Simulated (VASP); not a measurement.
## Cr3Au3S2: density of states with PBE

Crystal: Cr3Au3S2.

```
CELL_PARAMETERS angstrom
2.60467 4.51142 0.00000
-2.60467 4.51142 0.00000
-2.60467 1.50380 5.84565
ATOMIC_POSITIONS crystal
Cr 0.50000 0.00000 0.50000
Cr 0.08130 0.83740 0.24390
Cr 0.91870 0.16260 0.75610
Au 0.50000 0.50000 0.00000
Au 0.00000 0.50000 0.00000
Au 0.50000 0.00000 0.00000
S 0.24710 0.50580 0.74130
S 0.75290 0.49420 0.25870
```

The cell was built by a generator and needn't be a form met in nature.

```yaml
Program: VASP 6.6.1
Task: density of states
Functional: PBE
Potentials_or_basis: VASP PAW PBE potentials, release 64 (Cr_pv, Au, S)
Cutoff: 520 eV
k_mesh: 8 × 8 × 8
Occupations: gaussian, width 0.0582 eV
Spin: no spin polarisation
Dipole_correction: no
k_mesh_for_the_DOS: 12 × 12 × 12
Occupations_for_the_DOS: tetrahedron
Further_INCAR_settings: ALGO = Fast; EDIFF = 1e-07; NBANDS = 50
```

| Item | Value |
| --- | --- |
| Valence electrons inside the program's atomic spheres | Cr 10.33, 10.45; Au 10.23; S 3.73 |

Levels at points of the mesh, in eV from the Fermi level:
| k point | band 39 | band 40 | band 41 | band 42 | band 43 | band 44 |
| --- | --- | --- | --- | --- | --- | --- |
| (0.00, 0.00, 0.00) | -0.62 | -0.17 | -0.17 | 0.26 | 0.26 | 0.45 |
| (0.50, 0.00, 0.00) | -0.24 | -0.15 | 0.08 | 0.11 | 0.13 | 0.17 |
| (0.00, 0.50, 0.00) | -0.15 | -0.12 | 0.02 | 0.15 | 0.18 | 0.28 |
| (0.00, 0.00, 0.50) | -0.28 | 0.12 | 0.12 | 0.19 | 0.19 | 0.47 |

States per cell in windows of 0.5 eV (zero at the Fermi level; states under -8 eV left out):
| from (eV) | total | Cr1_d | Cr2_d | Cr3_d | Au4_d | Au5_d | Au6_d |
| --- | --- | --- | --- | --- | --- | --- | --- |
| -8.0 | 2.88 | 0.00 | 0.01 | 0.01 | 0.62 | 0.62 | 0.62 |
| -7.5 | 2.18 | 0.00 | 0.01 | 0.01 | 0.42 | 0.42 | 0.42 |
| -7.0 | 3.97 | 0.01 | 0.02 | 0.02 | 0.83 | 0.83 | 0.83 |
| -6.5 | 3.16 | 0.01 | 0.02 | 0.02 | 0.70 | 0.70 | 0.70 |
| -6.0 | 3.87 | 0.01 | 0.04 | 0.04 | 0.81 | 0.81 | 0.81 |
| -5.5 | 3.87 | 0.01 | 0.04 | 0.04 | 0.94 | 0.94 | 0.94 |
| -5.0 | 2.94 | 0.01 | 0.03 | 0.03 | 0.71 | 0.71 | 0.71 |
| -4.5 | 1.58 | 0.01 | 0.02 | 0.02 | 0.32 | 0.32 | 0.32 |
| -4.0 | 2.59 | 0.03 | 0.03 | 0.03 | 0.36 | 0.36 | 0.36 |
| -3.5 | 1.18 | 0.02 | 0.02 | 0.02 | 0.17 | 0.17 | 0.17 |
| -3.0 | 1.62 | 0.03 | 0.04 | 0.04 | 0.22 | 0.22 | 0.22 |
| -2.5 | 0.92 | 0.04 | 0.05 | 0.05 | 0.09 | 0.09 | 0.09 |
| -2.0 | 0.98 | 0.05 | 0.11 | 0.11 | 0.09 | 0.09 | 0.09 |
| -1.5 | 2.76 | 0.25 | 0.52 | 0.52 | 0.15 | 0.15 | 0.15 |
| -1.0 | 6.45 | 1.54 | 1.45 | 1.45 | 0.15 | 0.15 | 0.15 |
| -0.5 | 7.46 | 2.06 | 1.73 | 1.73 | 0.09 | 0.09 | 0.09 |
| 0.0 | 10.22 | 3.40 | 2.60 | 2.60 | 0.09 | 0.09 | 0.09 |
| 0.5 | 4.82 | 0.96 | 1.36 | 1.36 | 0.07 | 0.07 | 0.07 |
| 1.0 | 1.21 | 0.10 | 0.19 | 0.19 | 0.03 | 0.03 | 0.03 |
| 1.5 | 1.36 | 0.10 | 0.17 | 0.17 | 0.05 | 0.05 | 0.05 |
| 2.0 | 1.77 | 0.14 | 0.15 | 0.15 | 0.06 | 0.06 | 0.06 |
| 2.5 | 0.10 | 0.01 | 0.01 | 0.01 | 0.00 | 0.00 | 0.00 |
| 3.0 | 0.00 | 0.00 | 0.00 | 0.00 | 0.00 | 0.00 | 0.00 |
| 3.5 | 0.00 | 0.00 | 0.00 | 0.00 | 0.00 | 0.00 | 0.00 |
| 4.0 | 0.00 | 0.00 | 0.00 | 0.00 | 0.00 | 0.00 | 0.00 |
| 4.5 | 0.00 | 0.00 | 0.00 | 0.00 | 0.00 | 0.00 | 0.00 |

It took 25 min on 1 thread of Intel(R) Xeon(R) Platinum 8559C (Emerald Rapids) (shared host), peak memory 1 GiB.

Caveat: the run has no spin polarisation. The run has no spin-orbit coupling, so splittings on Au are missing.
